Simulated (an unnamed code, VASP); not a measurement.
# Sc6SiO11: VASP beside the unnamed code, part 2 of 3

One calculation is typed for both programs; each brings its own data sets. How far apart do they land? Of the first pair: The structure shown is frame 53 of the unnamed code's trajectory.

VASP 6.6.1 and the unnamed code.

So far: The starting structure; the unnamed code: dynamics, r2SCAN.

## Step 3: VASP: single point, r2SCAN, pair 1

Level of this step: r2SCAN; plane waves and PAW (Sc_sv, Si, O) (VASP).

The same cell, functional and mesh now go to VASP, with its own data sets.

Lines of VASP's logs that name or quote its potential files are left out.

INCAR

```
SYSTEM = Sc6SiO11
PREC = Accurate
ENCUT = 580
EDIFF = 1E-06
NELM = 120
ISMEAR = 0
SIGMA = 0.01
LREAL = Auto
ALGO = Normal
METAGGA = R2SCAN
LASPH = .TRUE.
NBANDS = 328
LORBIT = 11
LWAVE = .FALSE.
LCHARG = .FALSE.
ISIF = 2
GGA_COMPAT = .FALSE.
EFERMI = MIDGAP
LMIXTAU = .TRUE.
NCORE = 2
```

POSCAR

```
Sc6SiO11
1.0
    9.7480800000      0.0000000000      0.0000000000
    0.0000000000      9.7480800000      0.0000000000
    0.0000000000      0.0000000000      9.7480800000
Sc Si O
24 4 44
Direct
    0.6880124086      0.3888252866      0.2110261713
    0.4523044538      0.9791671796      0.9485149896
    0.6574525445      0.2579790071      0.9097791565
    0.4850801389      0.2389598772      0.4502425093
    0.0393000468      0.3196013984      0.1803842398
    0.3058961354      0.3913796358      0.9074504928
    0.1748754627      0.7854880140      0.4400764048
    0.7799484616      0.3260744680      0.5798475187
    0.1851954436      0.3738582367      0.5077204947
    0.7691668513      0.6952958942      0.6353456270
    0.2677758082      0.0310522688      0.6336940197
    0.4508272398      0.8891186777      0.3302393907
    0.4930714561      0.5752209666      0.6224712969
    0.9737917621      0.5589100623      0.3684110102
    0.8631238152      0.5372852911      0.9582604985
    0.0234712887      0.9607122633      0.2075280465
    0.6104689334      0.9982478601      0.6551443977
    0.3748327876      0.5192920042      0.2830711279
    0.5404756629      0.6327297273      0.9287367358
    0.7067340440      0.0528411749      0.2605025810
    0.2345487522      0.6976553332      0.0707729112
    0.3234688267      0.1919147155      0.1541636917
    0.1037332480      0.6064784040      0.7537176552
    0.0346222025      0.2412885409      0.8290247926
    0.9257310157      0.0291647176      0.5347514587
    0.0935055929      0.9135337420      0.8675041649
    0.6613917818      0.7149305299      0.3520077800
    0.7917866903      0.8827584509      0.9639231520
    0.1678894716      0.4379016175      0.2841892968
    0.9331991531      0.8940940165      0.8797424724
    0.7517172612      0.7138739116      0.9931699371
    0.1394736194      0.0696855176      0.7984546700
    0.8520754856      0.3222891072      0.8596154320
    0.6914694996      0.1974440095      0.1129453185
    0.1509117693      0.9068965376      0.0290210995
    0.1374424502      0.1411149683      0.2353796850
    0.8794039442      0.4547562187      0.1702899443
    0.3164930940      0.7231064989      0.2732538100
    0.4124709686      0.7842262271      0.9896718123
    0.4128813059      0.2206896127      0.9590401392
    0.3761561251      0.4533610721      0.4937177372
    0.6718964145      0.4912967477      0.6102740232
    0.9005773445      0.6107869447      0.7599958146
    0.6865864868      0.2856254770      0.3944879402
    0.9248180154      0.1617036380      0.6301138275
    0.4275508613      0.9939577845      0.7453878097
    0.8874670704      0.0553339735      0.3653437395
    0.0766099581      0.9535621374      0.5232517583
    0.0571907494      0.7671767158      0.2674270215
    0.1508707356      0.3878404773      0.7324724459
    0.6560471395      0.4501194081      0.9860095527
    0.1659916619      0.7995728390      0.7721520546
    0.5905060279      0.5752825172      0.2789267220
    0.5583048149      0.7562001953      0.4750473939
    0.8081899205      0.9156880124      0.5958814454
    0.4290588506      0.0184036241      0.1646785829
    0.9477866411      0.3973705591      0.4740112925
    0.6017903013      0.7113605961      0.7500143618
    0.1410534177      0.2934116257      0.0079297667
    0.3320243576      0.8938888479      0.4957078727
    0.0889405914      0.5959840297      0.9650208041
    0.4477189354      0.3025724040      0.2565325685
    0.5619055240      0.0474657574      0.4317773346
    0.1173667020      0.6032162231      0.5248931072
    0.2988280769      0.2070459003      0.5375827855
    0.6450603606      0.1864880058      0.6885048133
    0.6574935782      0.8463717983      0.2496594201
    0.8492851926      0.9525362943      0.1018662137
    0.8174430247      0.6727273473      0.4165845992
    0.3654770991      0.5220104882      0.0691007870
    0.3895126015      0.5361671221      0.7878987452
    0.6629510632      0.9808700790      0.9045883907
```

KPOINTS

```
Automatic mesh
0
Gamma
1 1 1
0 0 0
```

PAW data sets: Sc_sv, Si and O (PBE family, release 64).

Started as:

```
$ mpirun -np 8 vasp_gam
```

Numbers of over 12 decimals in the logs are rounded to 6 here.

The log of the run:

```text
[banner, memory and clock lines left out]
running    8 mpi-ranks, on    1 nodes
[...]
|                                                                             |
|               ----> ADVICE to this user running VASP <----                  |
|                                                                             |
|     You enforced a specific xc type in the INCAR file but a different       |
|     [... a line on the potential file left out ...]
|     I HOPE YOU KNOW WHAT YOU ARE DOING!                                     |
|                                                                             |

 LDA part: xc-table for (None), standard interpolation
 POSCAR, INCAR and KPOINTS ok, starting setup
[...]
entering main loop
       N       E                     dE             d eps       ncg     rms          rms(c)
DAV:   1     0.144630915424E+05    0.14463E+05   -0.28856E+05   664   0.219E+03
DAV:   2     0.273539796253E+04   -0.11728E+05   -0.11443E+05   704   0.788E+02
DAV:   3    -0.502986770997E+03   -0.32384E+04   -0.30872E+04  1008   0.416E+02
DAV:   4    -0.109215092831E+04   -0.58916E+03   -0.58250E+03  1048   0.182E+02
[...]
DAV:  23    -0.823007043797E+03   -0.31369E-04   -0.12639E-05   776   0.108E-02    0.540E-03
DAV:  24    -0.823007045590E+03   -0.17930E-05   -0.88503E-07   488   0.527E-03    0.446E-03
DAV:  25    -0.823007045087E+03    0.50256E-06   -0.12181E-06   424   0.455E-03
   1 F= -.82300705E+03 E0= -.82300705E+03  d E =0.000000E+00
```

From OUTCAR (step 3):

```text
  Total       -2.0228781    -17.6598426    -26.6193465     -8.1830064      6.6390111     -3.1629071
  in kB       -3.4988316    -30.5450019    -46.0416329    -14.1535773     11.4830360     -5.4706605
  external PRESSURE =     -26.6951555 kB  Pullay stress =       0.0000000 kB

 POSITION                                       TOTAL-FORCE (eV/Angst)
 -----------------------------------------------------------------------------------
      6.70680      3.79030      2.05710        -1.494970     -0.631264     -0.215889
      4.40910      9.54500      9.24620        -0.090241     -0.138321      0.844645
      6.40890      2.51480      8.86860         0.317352     -0.480728      0.546148
      4.72860      2.32940      4.38900         0.799505      0.959590     -0.009201
      0.38310      3.11550      1.75840         0.772661     -0.684233      0.395591
      2.98190      3.81520      8.84590        -0.272947      0.249519      0.450789
      1.70470      7.65700      4.28990        -0.631717     -0.812693     -0.266962
      7.60300      3.17860      5.65240         1.009467     -0.984418     -0.376339
      1.80530      3.64440      4.94930        -1.193169      0.840231      0.976143
      7.49790      6.77780      6.19340         0.313453      0.069584     -0.205477
      2.61030      0.30270      6.17730        -1.183695     -0.726527     -0.940157
      4.39470      8.66720      3.21920        -0.552151      0.204296     -0.147175
      4.80650      5.60730      6.06790        -0.523243      0.868346     -1.010384
      9.49260      5.44830      3.59130         1.119042      0.554427     -1.277399
[...]
-----------------------------------------------------------------------------------
    total drift:                               -0.000384      0.008770     -0.007156

  FREE ENERGIE OF THE ION-ELECTRON SYSTEM (eV)
  ---------------------------------------------------
  free  energy   TOTEN  =      -823.0070450869 eV

  energy  without entropy=     -823.0070450869  energy(sigma->0) =     -823.00704509

[... 3 further parts left out ...]
[key lines of the parts left out:]
E-fermi :   3.8576
```

The run ends at a pressure of -2.67 GPa, with forces up to 2.9 eV/Å.

## Step 4: Differences

Known differences besides the potentials themselves: VASP keeps PBE cores, the unnamed code makes them for the functional; fixed occupations in the unnamed code, narrow Gaussian smearing in VASP; the cutoff is 500 eV in the unnamed code and 580 eV in VASP (PREC = Accurate, projectors in real space). Total energies have different zeros and are not compared.

Forces on 10 of the 72 atoms, those with the largest forces and the largest differences (eV/Å; atoms numbered as in POSCAR):

```
atom         unnamed x, y, z            VASP x, y, z
Sc13   -0.429, 0.773, -0.894   -0.523, 0.868, -1.010
Sc14    1.049, 0.464, -1.093    1.119, 0.554, -1.277
Sc17   0.489, -0.792, -0.626   0.518, -0.981, -0.673
Si25  -0.360, -2.056, -1.141  -0.368, -2.077, -1.161
Si26     2.103, 0.881, 0.774     2.085, 0.928, 0.747
Si27   1.483, -2.023, -0.899   1.551, -2.065, -0.929
 O30  -1.150, -0.021, -1.970  -1.149, -0.021, -1.970
 O31    0.074, 1.952, -0.791    0.047, 2.017, -0.772
 O32   -0.609, -2.435, 1.287   -0.597, -2.506, 1.331
 O69   -2.652, 0.869, -0.019   -2.725, 0.922, -0.032
```

The forces differ by 53 meV/Å r.m.s., which is 7.2 % of the r.m.s. force of 0.733 eV/Å (both taken over all components).

## Step 5: unnamed code: dynamics, r2SCAN

One frame of this run of dynamics is then solved in both programs, so the motion causes no difference.

The structure compared here is frame 107 of the unnamed code's trajectory.

This is the run of step 2 again, met here at its other cell.

## Step 6: VASP: single point, r2SCAN, pair 2

The same cell, functional and mesh now go to VASP, with its own data sets.

INCAR is that of step 3.

POSCAR

```
Sc6SiO11
1.0
    9.7480800000      0.0000000000      0.0000000000
    0.0000000000      9.7480800000      0.0000000000
    0.0000000000      0.0000000000      9.7480800000
Sc Si O
24 4 44
Direct
    0.6769948544      0.3874711738      0.2037939779
    0.4699797293      0.9688471986      0.9344199063
    0.6635563106      0.2596100976      0.9187655415
    0.4965080303      0.2643597508      0.4732111349
    0.0592424354      0.3201553537      0.1948588850
    0.2959864917      0.4023664147      0.9273518477
    0.1626781889      0.7734753921      0.4376041231
    0.7914994543      0.3313473012      0.5679169642
    0.1741984063      0.3712731122      0.5220412635
    0.7570106113      0.6988247942      0.6405466512
    0.2529421178      0.0036007091      0.6309242435
    0.4465392159      0.8814043381      0.3267720413
    0.4902401293      0.5821454071      0.6135362041
    0.9769821339      0.5644598731      0.3410107426
    0.8639547480      0.5312841093      0.9477661242
    0.0110175542      0.9636872081      0.2201972081
    0.6080889775      0.0159026188      0.6316218168
    0.3868043758      0.5008268295      0.2822196781
    0.5225439266      0.6268619051      0.9399799755
    0.6920644886      0.0790719814      0.2731820010
    0.2332459315      0.7121299784      0.0805184200
    0.3342812123      0.1783017784      0.1395556869
    0.1001222805      0.6136490468      0.7478703499
    0.0391153950      0.2471768800      0.8090413702
    0.9266337576      0.0199423887      0.5304634349
    0.0868889053      0.9184167549      0.8803887535
    0.6695062002      0.6996044349      0.3536799041
    0.7916943644      0.8827994846      0.9774129880
    0.1799226104      0.4407432028      0.3019466397
    0.9211249805      0.9063733576      0.8771060558
    0.7638837597      0.7249837917      0.9945856004
    0.1349701685      0.0628739198      0.8297223658
    0.8670733108      0.3255820633      0.8706842783
    0.7112682703      0.2098874855      0.1153663080
    0.1290100204      0.8995207261      0.0356070118
    0.1371346973      0.1227831532      0.2186379266
    0.8940222075      0.4694873247      0.1826308360
    0.3172111842      0.7116273153      0.2802192842
    0.3978424469      0.7831388335      0.9893025088
    0.4356857966      0.2181352636      0.9613893197
    0.3950624123      0.4513196445      0.4870805328
    0.6809340916      0.4949282320      0.6014928068
    0.9025879968      0.5969893559      0.7448338545
    0.6995121091      0.2762390132      0.3911642087
    0.9458580562      0.1638476500      0.6234766231
    0.4339316050      0.9872282542      0.7348011096
    0.8754441900      0.0518871409      0.3702164939
    0.0649871564      0.9349020525      0.5231286571
    0.0499277807      0.7591033311      0.2641032901
    0.1592929069      0.4007045490      0.7378888971
    0.6514308459      0.4498116552      0.9904719699
    0.1623294023      0.8172070808      0.7736908191
    0.6043754257      0.5813144742      0.2570454900
    0.5637110077      0.7201315541      0.4837568013
    0.7965671189      0.9203658567      0.5938605346
    0.4375015388      0.0153466118      0.1590159293
    0.9744688185      0.3832036668      0.4666765148
    0.5930398602      0.7199366439      0.7580672296
    0.1440283625      0.2959557164      0.0160544435
    0.3201963874      0.8924629260      0.4845877342
    0.1079084291      0.5807502606      0.9505769341
    0.4610446365      0.2986742005      0.2497004538
    0.5532268919      0.0585858959      0.4365269879
    0.1311848077      0.6023955487      0.5355003242
    0.2811015092      0.1917198053      0.5202665551
    0.6272312086      0.2139087902      0.6606429163
    0.6367407736      0.8412528416      0.2768647775
    0.8291991859      0.9687856480      0.1149354540
    0.8160786534      0.6729735497      0.4101423049
    0.3584090405      0.5287195017      0.0779127787
    0.4144918794      0.5205537911      0.8012347047
    0.6643051760      0.9786132243      0.9071735152
```

KPOINTS is that of step 3.

Started as:

```
$ mpirun -np 8 vasp_gam
```

The log of the run:

```text
[banner, memory and clock lines left out]
running    8 mpi-ranks, on    1 nodes
[...]
[... a notice as in an earlier step ...]

 LDA part: xc-table for (None), standard interpolation
 POSCAR, INCAR and KPOINTS ok, starting setup
[...]
entering main loop
       N       E                     dE             d eps       ncg     rms          rms(c)
DAV:   1     0.144792448521E+05    0.14479E+05   -0.28803E+05   664   0.219E+03
DAV:   2     0.272309840180E+04   -0.11756E+05   -0.11469E+05   712   0.789E+02
DAV:   3    -0.500983642201E+03   -0.32241E+04   -0.30606E+04  1000   0.416E+02
DAV:   4    -0.109565202330E+04   -0.59467E+03   -0.58812E+03  1056   0.182E+02
[...]
DAV:  24    -0.822974302987E+03   -0.46658E-05   -0.14717E-06   496   0.655E-03    0.288E-03
DAV:  25    -0.822974304734E+03   -0.17465E-05   -0.19520E-06   464   0.575E-03    0.189E-03
DAV:  26    -0.822974304740E+03   -0.65265E-08   -0.93912E-07   424   0.484E-03
   1 F= -.82297430E+03 E0= -.82297430E+03  d E =0.000000E+00
```

Hardware: 8 MPI ranks of AMD EPYC 9R45 (Zen 5), shared host.

OUTCAR, selected parts (step 6):

```text
  Total       -5.4420855     -2.7402455    -10.0312131     -2.9148316      3.1330967     -2.1500456
  in kB       -9.4127969     -4.7396122    -17.3502919     -5.0415816      5.4190995     -3.7187844
  external PRESSURE =     -10.5009003 kB  Pullay stress =       0.0000000 kB

 POSITION                                       TOTAL-FORCE (eV/Angst)
 -----------------------------------------------------------------------------------
      6.59940      3.77710      1.98660         0.509773      0.364871      0.240977
      4.58140      9.44440      9.10880        -1.540885      0.408795      0.692707
      6.46840      2.53070      8.95620        -0.468607     -0.539983     -0.120129
      4.84000      2.57700      4.61290        -0.922911     -1.160002      0.062156
      0.57750      3.12090      1.89950        -0.648398     -1.107224     -0.056522
      2.88530      3.92230      9.03990         0.251886      0.543714     -1.144862
      1.58580      7.53990      4.26580         1.556774     -0.505352     -0.709620
      7.71560      3.23000      5.53610         0.999891     -0.444577     -0.073104
      1.69810      3.61920      5.08890         0.614524      0.561910     -0.239148
      7.37940      6.81220      6.24410         0.248453      0.126917      0.027699
      2.46570      0.03510      6.15030         0.179284      1.526357      0.715085
      4.35290      8.59200      3.18540        -0.677522      0.335424     -0.185999
      4.77890      5.67480      5.98080         0.083479     -0.602492      2.060791
      9.52370      5.50240      3.32420         0.436172     -0.090988      0.904904
[...]
-----------------------------------------------------------------------------------
    total drift:                               -0.005869      0.013836      0.006378

  FREE ENERGIE OF THE ION-ELECTRON SYSTEM (eV)
  ---------------------------------------------------
  free  energy   TOTEN  =      -822.9743047403 eV

  energy  without entropy=     -822.9743047403  energy(sigma->0) =     -822.97430474

[... 2 parts as in an earlier step ...]

[... 1 further part left out ...]
[key lines of the parts left out:]
E-fermi :   3.8228
```

The run ends at a pressure of -1.05 GPa, with forces up to 3.1 eV/Å.

## Step 7: Comparison

Forces on 10 of the 72 atoms, those with the largest forces and the largest differences (eV/Å; atoms numbered as in POSCAR):

| atom | unnamed code x, y, z | VASP x, y, z |
| --- | --- | --- |
| Sc3 | -0.418, -0.403, 0.043 | -0.469, -0.540, -0.120 |
| Sc11 | 0.275, 1.459, 0.602 | 0.179, 1.526, 0.715 |
| Sc13 | 0.197, -0.620, 2.018 | 0.083, -0.602, 2.061 |
| Sc22 | -0.300, -0.078, 0.148 | -0.448, 0.000, 0.138 |
| Si25 | -2.638, 0.597, 0.894 | -2.648, 0.602, 0.906 |
| Si27 | -2.542, 0.631, -1.203 | -2.504, 0.627, -1.225 |
| Si28 | -0.374, 2.357, -0.125 | -0.403, 2.385, -0.154 |
| O31 | -0.551, -2.135, -0.048 | -0.580, -2.152, -0.034 |
| O32 | 0.746, 2.626, -1.536 | 0.783, 2.606, -1.531 |
| O69 | 1.734, -0.430, 1.335 | 1.711, -0.404, 1.358 |

The forces differ by 55 meV/Å r.m.s., which is 7.3 % of the r.m.s. force of 0.750 eV/Å (both taken over all components).

## Step 8: unnamed code: dynamics, r2SCAN

One frame of this run of dynamics is then solved in both programs, so the motion causes no difference.

The structure compared here is frame 160 of the unnamed code's trajectory.

This is the run of step 2 again, met here at its other cell.

(Continued in part 3 of 3.)

[Lines on the potential files, build, host, timing and source positions are cut from VASP's logs without a mark.]

[Logs are printed without paths, hosts, clocks, repeated set-up lines and the standing remarks that a program may print on its own settings, such as how far it seeks lower states.]

[Hosts, paths, dates, database ids (printed as entryN), source tags and the programs' standing remarks are cut or masked in the printed files.]

[VASP runs that did not converge can be left out without a line of their own.]
